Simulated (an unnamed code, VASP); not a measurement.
**Ba2VReO6: VASP beside the unnamed code**

```
CELL_PARAMETERS angstrom
0.00000 4.07876 4.07876
4.07876 0.00000 4.07876
4.07876 4.07876 0.00000
ATOMIC_POSITIONS crystal
Re 0.00000 0.00000 0.00000
V 0.50000 0.50000 0.50000
O 0.75000 0.25000 0.25000
O 0.25000 0.75000 0.25000
O 0.25000 0.75000 0.75000
O 0.75000 0.25000 0.75000
O 0.25000 0.25000 0.75000
O 0.75000 0.75000 0.25000
Ba 0.25000 0.25000 0.25000
Ba 0.75000 0.75000 0.75000
```

The cell was built by a generator and needn't be a form met in nature.

Alike in both runs: task single point; functional r2SCAN; k mesh 4 × 4 × 4; no spin polarisation.

|  | VASP | unnamed code |
| --- | --- | --- |
| version | VASP 6.6.1 | unnamed code |
| potentials or method | VASP PAW PBE potentials, release 64 (Re, V_sv, O, Ba_sv) | PAW plane waves |
| plane-wave cutoff (eV) | 520 | 500 |
| occupations | fermi-dirac, width 0.1 eV | fermi-dirac |
| valence electrons in the cell | 76 | 84 |

```tsv
	VASP	unnamed code	unnamed code less VASP
gap on the k mesh at the Fermi level (eV)	none	none	-
pressure (GPa)	-10.7	-13.0	-2.34
rms of the force components (eV/Å)	0.023	0.088	+0.0647
```

A gap of «none» marks a metal or a gap that the smearing closes. One of these differences is far larger than is usual between the two programs; its cause wasn't traced. The two sets of potentials don't hold the same shells in valence.

Caveats: the PAW data sets were made with another functional, which shifts forces and pressure a little (VASP); the run has no spin polarisation; semilocal functionals often make such compounds metallic where correlation or magnetic order opens a gap, which also shifts bond lengths. Spin-orbit coupling is left out, which matters for the levels of Ba, Re.

Cost of the runs:

|  | VASP | unnamed code |
| --- | --- | --- |
| wall time | not given | 16 s |
| run on | 1 core | 1 thread |
| processor | Intel Xeon 6975P-C (Granite Rapids) | Arm Neoverse V1 |
| launch command | `mpirun -np 1 vasp_std > vasp.out` | `dft run input.yaml --threads 1 --pin off --max-ram 2560MiB --backend cpu --events-out ev --progress --plain --runs-dir out` |

Each time is that of a single run on a host shared with other jobs, which can slow it. A time includes anything else that the run computed. The unnamed code was a development build.
